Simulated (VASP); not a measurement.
**VASP 6.6.1 run: AgF**

INCAR

```
SIGMA = 0.02
GGA = PE
NBANDS = 16
LCHARG = .FALSE.
NELM = 67
LREAL = .FALSE.
LASPH = .TRUE.
PREC = Accurate
ISIF = 2
AMIX = 0.2
BMIX = 0.0001
EDIFF = 1E-7
IBRION = -1
NSW = 0
ENCUT = 520
LWAVE = .FALSE.
ISMEAR = -1
ISYM = 3
```

KPOINTS

```
KPOINTS created by Atomic Simulation Environment
0
Gamma
8 8 8
0 0 0
```

POSCAR

```
Ag F
 1.0000000000000000
    -0.0066854537000000    2.6741814775999999    2.6741814775999999
     2.6741814775999999   -0.0066854537000000    2.6741814775999999
     2.6674960239000001    2.6674960239000001    0.0000000000000000
 Ag  F
   1   1
Cartesian
  0.0000000000000000  0.0000000000000000 -0.0055501673594048
  1.3337480119500000  1.3337480119500000  1.3426409061594049
```

The recommended PBE PAW datasets give the neutral cell 18 valence electrons.

Command

```
mpirun -np 1 vasp_std
```

Question: Predict the outcome of this run.

Answer: VASP stopped with an error.

OSZICAR

```
N       E                     dE             d eps       ncg     rms          rms(c)
DAV:   1     0.100392768618E+03    0.10039E+03   -0.94157E+03  3120   0.103E+03
DAV:   2    -0.434329405535E+01   -0.10474E+03   -0.95739E+02  3560   0.247E+02
DAV:   3    -0.718167327502E+01   -0.28384E+01   -0.28326E+01  3584   0.425E+01
DAV:   4    -0.719375880826E+01   -0.12086E-01   -0.12085E-01  3944   0.294E+00
DAV:   5    -0.719385342428E+01   -0.94616E-04   -0.94616E-04  3768   0.261E-01
```

Standard output (part)

```
POSCAR found type information on POSCAR AgF
 POSCAR found :  2 types and       2 ions
 LDA part: xc-table for (Slater+PW92), standard interpolation
 POSCAR, INCAR and KPOINTS ok, starting setup
 WAVECAR not read
 entering main loop
|                     _     ____    _    _    _____     _                     |
|                    | |   | |_) | | |  | | | |  __    | |                    |
|                    |_|   |  _ <  | |  | | | | |_ |   |_|                    |
|                     _    | |_) | | |__| | | |__| |    _                     |
|     internal error in CHECK_FULL_KPOINTS: KPOINTS_FULL not properly         |
|     initialised                                                             |
|     If you are not a developer, you should not encounter this problem.      |
|     Please submit a bug report.                                             |
```

Cost: the VASP run behind this (2 atoms in its input) lasted 14 s of wall time on one MPI rank of Intel Xeon Platinum 8488C. The host was shared with other jobs.
